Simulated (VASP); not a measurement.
Consider the following.

```
CELL_PARAMETERS angstrom
      3.84190     0.00000     0.00000
     -1.92095     3.32718     0.00000
      0.00000     0.00000     6.48588
ATOMIC_POSITIONS crystal
  Sn 0.00911 0.01886 0.00518
  Se 0.66805 0.32129 0.74650
  Se 0.32284 0.65985 0.24832
```

Calculation: PBE GGA, VASP's PBE PAW potentials (set 64) (plane waves; VASP). Settings: 300 eV cut-off, 7×7×4 Γ-centred mesh, Fermi-Dirac smearing of 0.010 eV, potentials Sn_d Se.

Question: Estimate the energy per atom (σ→0), largest force.

Answer: 
* **energy per atom (σ→0)**: -3936 meV/atom
* **largest force**: 0.834 eV/Å

Only differences to runs with the same potentials and settings are physical.

The structure comes from a computed database's SnSe2 entry; how it stands against other phases isn't given here. The cell was not relaxed at this level, atoms are displaced from their ideal sites.
